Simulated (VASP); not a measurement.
# HfScB2 (R-3m) in VASP: notebook

The runs below take HfScB2 through single point, relaxation of cell and atoms, with PBE.

Everything below comes from runs of VASP 6.6.1. Logs are shortened: lines on timing, memory, paths and dates and some standing lists are left out, and cuts for length are marked.

## (1) The cell of the first run

The structure is trigonal, space group R-3m (No. 166). Conventional cell: a = 3.492 Å, b = 3.492 Å, c = 16.580 Å, α = 90.00°, β = 90.00°, γ = 120.00°. Hf (site symmetry -3m) has 6 B at 2.38 Å within 3.1 Å. Sc (site symmetry -3m) has 6 B at 2.51 Å within 3.3 Å. B (site symmetry 3m) has 3 Hf at 2.38 Å and 3 Sc at 2.51 Å within 3.1 Å.

## (2) Single point, PBE

Input file INCAR:

```
SYSTEM = HfScB2
PREC = Accurate
ENCUT = 520
EDIFF = 1E-6
ISMEAR = -1
SIGMA = 0.05
LREAL = .FALSE.
LASPH = .TRUE.
NELM = 80
ALGO = Normal
ISIF = 2
LWAVE = .FALSE.
LCHARG = .FALSE.
GGA = PE
NBANDS = 22
```

Input file KPOINTS:

```
Automatic mesh
0
G
  10 10 10
  0 0 0
```

Input file POSCAR:

```
HfScB2
1.0
    1.7462353088      1.0081894254      5.5265766571
   -1.7462353088      1.0081894254      5.5265766571
    0.0000000000     -2.0163788514      5.5265766570
Hf Sc B
1 1 2
Direct
    0.0000000000      0.0000000000      0.0000000000
    0.5000000000      0.5000000000      0.5000000000
    0.7429908674      0.7429908674      0.7429908674
    0.2570091326      0.2570091326      0.2570091326
```

Potentials or basis: VASP PAW PBE potentials, release 64 (Hf_pv, Sc_sv, B).

On the command line:

```console
$ cat potpaw_PBE.64/Hf_pv/POTCAR potpaw_PBE.64/Sc_sv/POTCAR potpaw_PBE.64/B/POTCAR > POTCAR
$ mpirun -np 1 vasp_std > vasp.out
```

OUTCAR:

```text
SYSTEM = HfScB2
   PREC = Accurate
   ENCUT = 520
   EDIFF = 1E-6
   ISMEAR = -1
   LREAL = .FALSE.
   LASPH = .TRUE.
   NELM = 80
   ISIF = 2
   GGA = PE

 ion  position               nearest neighbor table
   1  0.000  0.000  0.000-   3 2.38   4 2.38   3 2.38   3 2.38   4 2.38   4 2.38   2 3.42   2 3.42
                             2 3.42   2 3.42   2 3.42   2 3.42
   2  0.500  0.500  0.500-   4 2.51   4 2.51   3 2.51   3 2.51   4 2.51   3 2.51   1 3.42   1 3.42
                             1 3.42   1 3.42   1 3.42   1 3.42
   3  0.743  0.743  0.743-   1 2.38   1 2.38   1 2.38   2 2.51   2 2.51   2 2.51
   4  0.257  0.257  0.257-   1 2.38   1 2.38   1 2.38   2 2.51   2 2.51   2 2.51

  LATTYP: Found a trigonal (rhomboedric) cell.
 ALAT       =     5.8829272661
 COS(alpha) =     0.8237826896

  Lattice vectors:

 A1 = (   1.7462353088,   1.0081894254,   5.5265766571)
 A2 = (  -1.7462353088,   1.0081894254,   5.5265766571)
 A3 = (   0.0000000000,  -2.0163788514,   5.5265766570)

Analysis of symmetry for initial positions (statically):
=====================================================================
 Subroutine PRICEL returns:
 Original cell was already a primitive cell.

 Routine SETGRP: Setting up the symmetry group for a
 trigonal (rhombohedral) supercell.

 Subroutine GETGRP returns: Found 12 space group operations
 (whereof 12 operations were pure point group operations)
 out of a pool of 12 trial point group operations.

The static configuration has the point symmetry D_3d.

Analysis of symmetry for dynamics (positions and initial velocities):
=====================================================================
 Subroutine PRICEL returns:
 Original cell was already a primitive cell.

 Routine SETGRP: Setting up the symmetry group for a
 trigonal (rhombohedral) supercell.

 Subroutine GETGRP returns: Found 12 space group operations
 (whereof 12 operations were pure point group operations)
 out of a pool of 12 trial point group operations.

The dynamic configuration has the point symmetry D_3d.

 Subroutine INISYM returns: Found 12 space group operations
 (whereof 12 operations are pure point group operations),
 and found     1 'primitive' translations

----------------------------------------------------------------------------------------

                                     Primitive cell

  volume of cell :      58.3784

  direct lattice vectors                    reciprocal lattice vectors
     1.746235309  1.008189425  5.526576657     0.286330254  0.165312849  0.060314613
    -1.746235309  1.008189425  5.526576657    -0.286330254  0.165312849  0.060314613
     0.000000000 -2.016378851  5.526576657     0.000000000 -0.330625699  0.060314613

  length of vectors
     5.882927266  5.882927266  5.882927266     0.336082141  0.336082141  0.336082141

  position of ions in fractional coordinates (direct lattice)
     0.000000000  0.000000000  0.000000000
     0.500000000  0.500000000  0.500000000
     0.742990867  0.742990867  0.742990867
     0.257009133  0.257009133  0.257009133

  ion indices of the primitive-cell ions
   primitive index   ion index
                 1           1
                 2           2
                 3           3
                 4           4

----------------------------------------------------------------------------------------

 KPOINTS: Automatic mesh

Automatic generation of k-mesh.
 Grid dimensions read from file:
 generate k-points for:   10   10   10

 Generating k-lattice:

  Cartesian coordinates                     Fractional coordinates (reciprocal lattice)
     0.028633025  0.016531285  0.006031461     0.100000000  0.000000000  0.000000000
    -0.028633025  0.016531285  0.006031461     0.000000000  0.100000000  0.000000000
     0.000000000 -0.033062570  0.006031461     0.000000000  0.000000000  0.100000000

  Length of vectors
     0.033608214  0.033608214  0.033608214

  Shift w.r.t. Gamma in fractional coordinates (k-lattice)
     0.000000000  0.000000000  0.000000000

 Subroutine IBZKPT returns following result:
 ===========================================

 Found    116 irreducible k-points:

 Following reciprocal coordinates:
            Coordinates               Weight
  0.000000  0.000000  0.000000      1.000000
  0.100000  0.000000  0.000000      6.000000
  0.200000  0.000000  0.000000      6.000000
  0.300000  0.000000  0.000000      6.000000
  0.400000  0.000000  0.000000      6.000000
  0.500000  0.000000 -0.000000      3.000000
[... 16 lines left out ...]
  0.300000  0.300000  0.000000      6.000000
  0.400000  0.300000  0.000000     12.000000
 [... further k-points ...]
   k-points           NKPTS =    116   k-points in BZ     NKDIM =    116   number of bands    NBANDS=     22
   number of dos      NEDOS =    301   number of ions     NIONS =      4
   total plane-waves  NPLWV = 110592
   dimension x,y,z NGX =    48 NGY =   48 NGZ =   48
   dimension x,y,z NGXF=    96 NGYF=   96 NGZF=   96
   ions per type =               1   1   2
   NGX,Y,Z   is equivalent  to a cutoff of  13.56, 13.56, 13.56 a.u.
   NGXF,Y,Z  is equivalent  to a cutoff of  27.13, 27.13, 27.13 a.u.
 SYSTEM =  HfScB2
   PREC   = accura    normal or accurate (medium, high low for compatibility)
   ISTART =      0    job   : 0-new  1-cont  2-samecut
   ICHARG =      2    charge: 1-file 2-atom 10-const
   ISPIN  =      1    spin polarized calculation?
   LNONCOLLINEAR =      F non collinear calculations
   LSORBIT =      F    spin-orbit coupling
   LASPH  =      T    aspherical Exc in radial PAW
   ENCUT  =  520.0 eV  38.22 Ry    6.18 a.u.  10.94 10.94 10.94*2*pi/ulx,y,z
   NELM   =     80;   NELMIN=  2; NELMDL= -5     # of ELM steps
   EDIFF  = 0.1E-05   stopping-criterion for ELM
   LREAL  =      F    real-space projection
   EDIFFG = 0.1E-04   stopping-criterion for IOM
   NSW    =      0    number of steps for IOM
   IBRION =     -1    ionic relax: 0-MD 1-quasi-New 2-CG
   NFREE  =      0    steps in history (QN), initial steepest desc. (CG)
   ISIF   =      2    stress and relaxation
   ISYM   =      2    0-nonsym 1-usesym 2-fastsym
   POTIM  = 0.5000    time-step for ionic-motion
   TEBEG  =    0.0;   TEEND  =   0.0 temperature during run
   PSTRESS=    0.0 pullay stress
   NELECT =      27.0000    total number of electrons
   NUPDOWN=      -1.0000    fix difference up-down
   EMIN   =  10.00;   EMAX   =-10.00  energy-range for DOS
   EFERMI =   0.00;   METHOD = LEGACY
   ISMEAR =    -1;   SIGMA  =   0.05  broadening in eV -4-tet -1-fermi 0-gaus
   EFERMI_NEDOS =   21; number of points for ismear=-14 and -15
   IALGO  =     38    algorithm
   IMIX   =      4    mixing-type and parameters
     AMIX     =   0.40;   BMIX     =  1.00
     AMIX_MAG =   1.60;   BMIX_MAG =  1.00
  volume/ion in A,a.u.               =      14.59        98.49
  Fermi-wavevector in a.u.,A,eV,Ry     =   1.266034  2.392457 21.807984  1.602842
  Thomas-Fermi vector in A             =   2.399256
   LORBIT       =      0    0 simple, 1 ext, 2 COOP (PROOUT), +10 PAW based schemes
   GGA     = PE    functional components
   LHFCALC =     F    Hartree Fock is set to
   AEXX    =    0.0000 exact exchange contribution
   IVDW    =     0    specifies the selected vdW correction
   LEPSILON=     F    determine dielectric tensor
   LRPA    =     F    only Hartree local field effects (RPA)
 non-spin polarized calculation
  energy-cutoff  :      520.00
  volume of cell :       58.38
 maximum number of plane-waves:      1598
 NGX is ok and might be reduce to    48
   NGX = 21   NGY = 21   NGZ = 21

 number of electron      27.0000000 magnetization

 Free energy of the ion-electron system (eV)
  ---------------------------------------------------
  ext. energy  EPLUGINS =         0.00000000
  ---------------------------------------------------
  free energy    TOTEN  =       -30.03546435 eV

  energy without entropy =      -30.01020152  energy(sigma->0) =      -30.02283294

 E-fermi :   3.9749     XC(G=0): -11.1494

 val. band max:        3.9671070551   @ k =  -0.2000   0.5000   0.1000
 cond. band min:       3.9808250829   @ k =  -0.4000   0.5000   0.2000
 fundamental gap:      0.0137180277
 Fermi energy:         3.9749035900

 k-point     1 :       0.0000    0.0000    0.0000
  band No.  band energies     occupation
      1     -44.4065      2.00000
      2     -25.2160      2.00000
      3     -25.0396      2.00000
      4     -25.0396      2.00000
      5     -23.0399      2.00000
      6     -22.9666      2.00000
[... 14 lines left out ...]
     21       8.8678      0.00000
     22       8.8678      0.00000

 k-point     2 :       0.1000    0.0000    0.0000
  band No.  band energies     occupation
      1     -44.4047      2.00000
      2     -25.2106      2.00000
      3     -25.0677      2.00000
      4     -25.0462      2.00000
      5     -23.0385      2.00000
      6     -22.9840      2.00000
[... 14 lines left out ...]
     21       8.9046      0.00000
     22       9.0195      0.00000

 k-point     3 :       0.2000    0.0000    0.0000
  band No.  band energies     occupation
      1     -44.4002      2.00000
      2     -25.1966      2.00000
      3     -25.1404      2.00000
      4     -25.0633      2.00000
      5     -23.0349      2.00000
      6     -23.0291      2.00000
[... 14 lines left out ...]
     21       9.5245      0.00000
     22       9.8231      0.00000
[... 476 lines left out ...]
 k-point    23 :       0.3000    0.3000    0.0000
  band No.  band energies     occupation
      1     -44.3946      2.00000
      2     -25.2303      2.00000
      3     -25.1803      2.00000
      4     -25.0848      2.00000
      5     -23.0822      2.00000
      6     -23.0281      2.00000
[... 14 lines left out ...]
     21      10.0010      0.00000
     22      10.3254      0.00000

 k-point    24 :       0.4000    0.3000    0.0000
  band No.  band energies     occupation
      1     -44.3914      2.00000
      2     -25.2677      2.00000
      3     -25.1717      2.00000
      4     -25.1088      2.00000
      5     -23.1041      2.00000
      6     -23.0242      2.00000
[... 14 lines left out ...]
     21       9.8005      0.00000
     22      10.1025      0.00000

 [... further k-points ...]

------------------------ aborting loop because EDIFF is reached ----------------------------------------

  FORCE on cell =-STRESS in cart. coord.  units (eV):
  Direction    XX          YY          ZZ          XY          YZ          ZX
  --------------------------------------------------------------------------------------
  -------------------------------------------------------------------------------------
  Total        0.1389027      0.1389027      0.0979126      0.0000000      0.0000000      0.0000000
  in kB        3.8121394      3.8121394      2.6871810      0.0000000      0.0000000      0.0000000
  external PRESSURE =       3.4371532 kB  Pullay stress =       0.0000000 kB

 VOLUME and BASIS-vectors are now :
 -----------------------------------------------------------------------------
  energy-cutoff  :      520.00
  volume of cell :       58.38
      direct lattice vectors                 reciprocal lattice vectors
     1.746235309  1.008189425  5.526576657     0.286330254  0.165312849  0.060314613
    -1.746235309  1.008189425  5.526576657    -0.286330254  0.165312849  0.060314613
     0.000000000 -2.016378851  5.526576657     0.000000000 -0.330625699  0.060314613

 POSITION                                       TOTAL-FORCE (eV/Angst)
 -----------------------------------------------------------------------------------
      0.00000      0.00000      0.00000         0.000000      0.000000     -0.000000
      0.00000     -0.00000      8.28986         0.000000     -0.000000     -0.000000
      0.00000     -0.00000     12.31859         0.000000     -0.000000      0.022758
      0.00000     -0.00000      4.26114         0.000000      0.000000     -0.022758
 -----------------------------------------------------------------------------------
    total drift:                               -0.000000      0.000000     -0.000000

  FREE ENERGIE OF THE ION-ELECTRON SYSTEM (eV)
  ---------------------------------------------------
  free  energy   TOTEN  =       -30.0354643468 eV

  energy  without entropy=      -30.0102015249  energy(sigma->0) =      -30.02283294
```

Wall time 3.1 min (1 thread of Intel Xeon 6975P-C (Granite Rapids), shared host); peak memory 0.41 GiB.

What came out:

| Item | Value |
| --- | --- |
| Free energy | -30.0355 eV |
| Pressure | 0.3 GPa |
| Largest force | 0.023 eV/Å |

Forces on the atoms (eV/Å):
```
Hf   0.000  0.000  0.000
Sc   0.000  0.000  0.000
B    0.000  0.000  0.023
B    0.000  0.000 -0.023
```

Stress tensor (GPa, compression positive):
```
0.38 0.00 0.00
0.00 0.38 0.00
0.00 0.00 0.27
```

Levels at points of the mesh, in eV from the Fermi level:
| k point | band 10 | band 11 | band 12 | band 13 | band 14 | band 15 | band 16 | band 17 |
| --- | --- | --- | --- | --- | --- | --- | --- | --- |
| (0.00, 0.00, 0.00) | -3.88 | -1.08 | -1.08 | 2.09 | 2.09 | 2.40 | 3.32 | 3.32 |
| (0.50, 0.00, 0.00) | -2.85 | -1.76 | -1.20 | -0.58 | -0.25 | 0.43 | 2.87 | 3.51 |
| (0.50, 0.50, 0.00) | -4.01 | -1.42 | -0.85 | -0.70 | 0.08 | 1.65 | 1.94 | 4.27 |
| (0.50, 0.50, 0.50) | -1.06 | -0.50 | -0.50 | 0.02 | 0.78 | 0.78 | 3.15 | 3.15 |

Caveat: spin-orbit coupling is left out, which moves the levels of the heavy elements.

[end of part 1 of 2]
